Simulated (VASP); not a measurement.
# Mn3C (Fm-3m) in VASP: single point with PBE

Aim: the single point of Mn3C with PBE.

Everything below comes from runs of VASP 6.6.1. Logs are shortened: lines on timing, memory, paths and dates and some standing lists are left out, and cuts for length are marked.

**1. The cell of the first run**

The structure is cubic, space group Fm-3m (No. 225). Conventional cell: a = 7.791 Å, b = 7.791 Å, c = 7.791 Å, α = 90.00°, β = 90.00°, γ = 90.00°. Within 2.3 Å of Mn (site symmetry 4mm) lie 2 C at 1.75 to 2.15 Å. Within 2.8 Å of C (site symmetry m-3m) lie 6 Mn at 2.15 Å. Within 2.3 Å of C (site symmetry m-3m) lie 6 Mn at 1.75 Å.

The cell was built from a structure type or drawn by symmetry, and may not be a known phase.

**2. Single point, PBE, collinear spin, ferromagnetic start**

The input, INCAR:

```
ALGO = Normal ; EDIFF = 1E-6
ENCUT = 600 ; GGA = PE
GGA_COMPAT = F ; ISIF = 2
ISMEAR = 0 ; ISPIN = 2
LASPH = T ; LCHARG = F
LMAXMIX = 4 ; LORBIT = 11
LREAL = F ; LWAVE = F
MAGMOM = 4 4 4 4 4 4 0 0 ; NBANDS = 57
NELM = 200 ; PREC = Accurate
SIGMA = 0.1
```

The input, KPOINTS:

```
k-points
0
Gamma
  4 4 4
```

The input, POSCAR:

```
Mn3C
1.0
    0.0000000000      3.8953491600      3.8953491600
    3.8953491600      0.0000000000      3.8953491600
    3.8953491600      3.8953491600      0.0000000000
Mn C
6 2
Direct
    0.7240000100      0.2759999900      0.2759999900
    0.2759999900      0.7240000100      0.2759999900
    0.2759999900      0.7240000100      0.7240000100
    0.7240000100      0.2759999900      0.7240000100
    0.2759999900      0.2759999900      0.7240000100
    0.7240000100      0.7240000100      0.2759999900
    0.0000000000      0.0000000000      0.0000000000
    0.5000000000      0.5000000000      0.5000000000
```

Potentials or basis: VASP PAW PBE potentials, release 64 (Mn_pv, C).

Run with:

```bash
$ cat potpaw_PBE.64/Mn_pv/POTCAR potpaw_PBE.64/C/POTCAR > POTCAR
$ mpirun -np 1 vasp_std > vasp.out
```

OUTCAR:

```text
EDIFF = 1E-6
   ENCUT = 600
   GGA = PE
   ISIF = 2
   ISMEAR = 0
   ISPIN = 2
   LASPH = T
   LORBIT = 11
   LREAL = F
   NELM = 200
   PREC = Accurate

 ion  position               nearest neighbor table
   1  0.724  0.276  0.276-   8 1.75   7 2.15   5 2.47   6 2.47   2 2.47   4 2.47   5 3.04   2 3.04
                             4 3.04   6 3.04
   2  0.276  0.724  0.276-   8 1.75   7 2.15   5 2.47   6 2.47   1 2.47   3 2.47   5 3.04   3 3.04
                             1 3.04   6 3.04
   3  0.276  0.724  0.724-   8 1.75   7 2.15   5 2.47   6 2.47   2 2.47   4 2.47   5 3.04   2 3.04
                             4 3.04   6 3.04
   4  0.724  0.276  0.724-   8 1.75   7 2.15   5 2.47   6 2.47   1 2.47   3 2.47   5 3.04   3 3.04
                             1 3.04   6 3.04
   5  0.276  0.276  0.724-   8 1.75   7 2.15   3 2.47   4 2.47   1 2.47   2 2.47   2 3.04   3 3.04
                             1 3.04   4 3.04
   6  0.724  0.724  0.276-   8 1.75   7 2.15   3 2.47   4 2.47   1 2.47   2 2.47   1 3.04   4 3.04
                             2 3.04   3 3.04
   7  0.000  0.000  0.000-   1 2.15   2 2.15   3 2.15   4 2.15   5 2.15   6 2.15
   8  0.500  0.500  0.500-   1 1.75   2 1.75   3 1.75   4 1.75   5 1.75   6 1.75

  LATTYP: Found a face centered cubic cell.
 ALAT       =     7.7906983200

  Lattice vectors:

 A1 = (   0.0000000000,   3.8953491600,   3.8953491600)
 A2 = (   3.8953491600,   0.0000000000,   3.8953491600)
 A3 = (   3.8953491600,   3.8953491600,   0.0000000000)

Analysis of symmetry for initial positions (statically):
=====================================================================
 Subroutine PRICEL returns:
 Original cell was already a primitive cell.

 Routine SETGRP: Setting up the symmetry group for a
 face centered cubic supercell.

 Subroutine GETGRP returns: Found 48 space group operations
 (whereof 48 operations were pure point group operations)
 out of a pool of 48 trial point group operations.

The static configuration has the point symmetry O_h .

Analysis of symmetry for dynamics (positions and initial velocities):
=====================================================================
 Subroutine PRICEL returns:
 Original cell was already a primitive cell.

 Routine SETGRP: Setting up the symmetry group for a
 face centered cubic supercell.

 Subroutine GETGRP returns: Found 48 space group operations
 (whereof 48 operations were pure point group operations)
 out of a pool of 48 trial point group operations.

The dynamic configuration has the point symmetry O_h .

Analysis of structural, dynamic, and magnetic symmetry:
=====================================================================
 Subroutine PRICEL returns:
 Original cell was already a primitive cell.

 Routine SETGRP: Setting up the symmetry group for a
 face centered cubic supercell.

 Subroutine GETGRP returns: Found 48 space group operations
 (whereof 48 operations were pure point group operations)
 out of a pool of 48 trial point group operations.

The overall configuration has the point symmetry O_h .

 Subroutine INISYM returns: Found 48 space group operations
 (whereof 48 operations are pure point group operations),
 and found     1 'primitive' translations

----------------------------------------------------------------------------------------

                                     Primitive cell

  volume of cell :     118.2141

  direct lattice vectors                    reciprocal lattice vectors
     0.000000000  3.895349160  3.895349160    -0.128358198  0.128358198  0.128358198
     3.895349160  0.000000000  3.895349160     0.128358198 -0.128358198  0.128358198
     3.895349160  3.895349160  0.000000000     0.128358198  0.128358198 -0.128358198

  length of vectors
     5.508855612  5.508855612  5.508855612     0.222322921  0.222322921  0.222322921

  position of ions in fractional coordinates (direct lattice)
     0.724000010  0.275999990  0.275999990
     0.275999990  0.724000010  0.275999990
     0.275999990  0.724000010  0.724000010
     0.724000010  0.275999990  0.724000010
     0.275999990  0.275999990  0.724000010
     0.724000010  0.724000010  0.275999990
[... 47 lines left out ...]
 -0.250000  0.250000  0.000000     12.000000
  0.500000  0.500000  0.000000      3.000000
 -0.250000  0.500000  0.250000      6.000000
   k-points           NKPTS =      8   k-points in BZ     NKDIM =      8   number of bands    NBANDS=     57
   number of dos      NEDOS =    301   number of ions     NIONS =      8
   total plane-waves  NPLWV = 110592
   dimension x,y,z NGX =    48 NGY =   48 NGZ =   48
   dimension x,y,z NGXF=    96 NGYF=   96 NGZF=   96
   ions per type =               6   2
   NGX,Y,Z   is equivalent  to a cutoff of  14.49, 14.49, 14.49 a.u.
   NGXF,Y,Z  is equivalent  to a cutoff of  28.97, 28.97, 28.97 a.u.
 SYSTEM =  unknown system
   PREC   = accura    normal or accurate (medium, high low for compatibility)
   ISTART =      0    job   : 0-new  1-cont  2-samecut
   ICHARG =      2    charge: 1-file 2-atom 10-const
   ISPIN  =      2    spin polarized calculation?
   LNONCOLLINEAR =      F non collinear calculations
   LSORBIT =      F    spin-orbit coupling
   LASPH  =      T    aspherical Exc in radial PAW
   ENCUT  =  600.0 eV  44.10 Ry    6.64 a.u.  11.00 11.00 11.00*2*pi/ulx,y,z
   NELM   =    200;   NELMIN=  2; NELMDL= -5     # of ELM steps
   EDIFF  = 0.1E-05   stopping-criterion for ELM
   LREAL  =      F    real-space projection
[... 7 lines left out ...]
   TEBEG  =    0.0;   TEEND  =   0.0 temperature during run
   PSTRESS=    0.0 pullay stress
   NELECT =      86.0000    total number of electrons
   NUPDOWN=      -1.0000    fix difference up-down
   EMIN   =  10.00;   EMAX   =-10.00  energy-range for DOS
   EFERMI =   0.00;   METHOD = LEGACY
   ISMEAR =     0;   SIGMA  =   0.10  broadening in eV -4-tet -1-fermi 0-gaus
   EFERMI_NEDOS =   21; number of points for ismear=-14 and -15
   IALGO  =     38    algorithm
   IMIX   =      4    mixing-type and parameters
     AMIX     =   0.40;   BMIX     =  1.00
     AMIX_MAG =   1.60;   BMIX_MAG =  1.00
  volume/ion in A,a.u.               =      14.78        99.72
  Fermi-wavevector in a.u.,A,eV,Ry     =   1.472373  2.782382 29.495839  2.167883
  Thomas-Fermi vector in A             =   2.587396
   LORBIT       =     11    0 simple, 1 ext, 2 COOP (PROOUT), +10 PAW based schemes
   GGA     = PE    functional components
   LHFCALC =     F    Hartree Fock is set to
   AEXX    =    0.0000 exact exchange contribution
   IVDW    =     0    specifies the selected vdW correction
   LEPSILON=     F    determine dielectric tensor
   LRPA    =     F    only Hartree local field effects (RPA)
 spin polarized calculation
 Gauss-broadening in eV      SIGMA  =   0.10
  energy-cutoff  :      600.00
  volume of cell :      118.21
 maximum number of plane-waves:      3984
 NGX is ok and might be reduce to    48
   NGX = 21   NGY = 21   NGZ = 21

 number of electron      85.9999977 magnetization      17.1687725

 Free energy of the ion-electron system (eV)
  ---------------------------------------------------
  ext. energy  EPLUGINS =         0.00000000
  ---------------------------------------------------
  free energy    TOTEN  =       -63.60668086 eV

  energy without entropy =      -63.58573691  energy(sigma->0) =      -63.59620889

 E-fermi :   5.3458     XC(G=0): -10.9871

 val. band max:        5.3382594846   @ k =   0.5000   0.0000   0.0000
 cond. band min:       5.3532961305   @ k =   0.2500   0.0000   0.0000
 fundamental gap:      0.0150366459
 Fermi energy:         5.3458173485

 spin component 1

 k-point     1 :       0.0000    0.0000    0.0000
  band No.  band energies     occupation
      1     -44.2071      1.00000
      2     -44.0135      1.00000
      3     -44.0135      1.00000
      4     -44.0135      1.00000
      5     -43.9180      1.00000
      6     -43.9180      1.00000
[... 453 lines left out ...]
     54       6.5609      0.00000
     55       7.1397      0.00000
 Fermi energy:         5.3458173485

 spin component 2

 k-point     1 :       0.0000    0.0000    0.0000
  band No.  band energies     occupation
      1     -41.6325      1.00000
      2     -41.3142      1.00000
      3     -41.3142      1.00000
      4     -41.3142      1.00000
      5     -41.0872      1.00000
      6     -41.0872      1.00000
[... 453 lines left out ...]
     54       8.6472      0.00000
     55       8.7195      0.00000
 [bands above 55 left out]

------------------------ aborting loop because EDIFF is reached ----------------------------------------

  FORCE on cell =-STRESS in cart. coord.  units (eV):
  Direction    XX          YY          ZZ          XY          YZ          ZX
  --------------------------------------------------------------------------------------
  -------------------------------------------------------------------------------------
  Total       11.1202209     11.1202209     11.1202209     -0.0000000      0.0000000      0.0000000
  in kB      150.7144262    150.7144262    150.7144262     -0.0000000      0.0000000      0.0000000
  external PRESSURE =     150.7144262 kB  Pullay stress =       0.0000000 kB

 VOLUME and BASIS-vectors are now :
 -----------------------------------------------------------------------------
  energy-cutoff  :      600.00
  volume of cell :      118.21
      direct lattice vectors                 reciprocal lattice vectors
     0.000000000  3.895349160  3.895349160    -0.128358198  0.128358198  0.128358198
     3.895349160  0.000000000  3.895349160     0.128358198 -0.128358198  0.128358198
     3.895349160  3.895349160  0.000000000     0.128358198  0.128358198 -0.128358198

 POSITION                                       TOTAL-FORCE (eV/Angst)
 -----------------------------------------------------------------------------------
      2.15023      3.89535      3.89535        -7.240657      0.000000      0.000000
      3.89535      2.15023      3.89535        -0.000000     -7.240657      0.000000
      5.64047      3.89535      3.89535         7.240657      0.000000      0.000000
      3.89535      5.64047      3.89535        -0.000000      7.240657      0.000000
      3.89535      3.89535      2.15023        -0.000000      0.000000     -7.240657
      3.89535      3.89535      5.64047        -0.000000      0.000000      7.240657
      0.00000      0.00000      0.00000        -0.000000      0.000000      0.000000
      3.89535      3.89535      3.89535        -0.000000      0.000000      0.000000
 -----------------------------------------------------------------------------------
    total drift:                                0.000000      0.000000      0.000000

  FREE ENERGIE OF THE ION-ELECTRON SYSTEM (eV)
  ---------------------------------------------------
  free  energy   TOTEN  =       -63.6066808610 eV

  energy  without entropy=      -63.5857369137  energy(sigma->0) =      -63.59620889

 total charge

# of ion       s       p       d       tot
------------------------------------------
    1        0.363   6.335   5.174  11.872
    2        0.363   6.335   5.174  11.872
    3        0.363   6.335   5.174  11.872
    4        0.363   6.335   5.174  11.872
    5        0.363   6.335   5.174  11.872
    6        0.363   6.335   5.174  11.872
    7        0.869   1.433   0.000   2.302
    8        0.970   1.843   0.000   2.813
--------------------------------------------------
tot          4.020  41.284  31.045  76.349

 magnetization (x)

# of ion       s       p       d       tot
------------------------------------------
    1        0.008   0.016   2.788   2.812
    2        0.008   0.016   2.788   2.812
    3        0.008   0.016   2.788   2.812
    4        0.008   0.016   2.788   2.812
    5        0.008   0.016   2.788   2.812
    6        0.008   0.016   2.788   2.812
    7       -0.024  -0.226   0.000  -0.250
    8       -0.023  -0.129   0.000  -0.152
--------------------------------------------------
tot          0.000  -0.259  16.727  16.468
```

It took 2.7 min on 1 thread of Intel Xeon Platinum 8259CL at 2.50GHz (Skylake/Cascade Lake), shared host; peak memory 0.43 GiB.

What came out:

- Free energy: -63.6067 eV
- Pressure: 15.1 GPa
- Largest force: 7.241 eV/Å
- Net moment: 17.17 μB per cell
- Site moments: Mn +2.81; C -0.25, -0.15 μB
- Valence electrons inside the program's atomic spheres: Mn 11.87; C 2.30, 2.81

Forces in eV/Å, atoms in the order of the input:
```
Mn  -7.241  0.000  0.000
Mn   0.000 -7.241  0.000
Mn   7.241  0.000  0.000
Mn   0.000  7.241  0.000
Mn   0.000  0.000 -7.241
Mn   0.000  0.000  7.241
C    0.000  0.000  0.000
C    0.000  0.000  0.000
```

Caveat: the cell stands under pressure; forces of over 1 eV/Å act on the atoms, so gaps and moduli don't describe the material at rest.
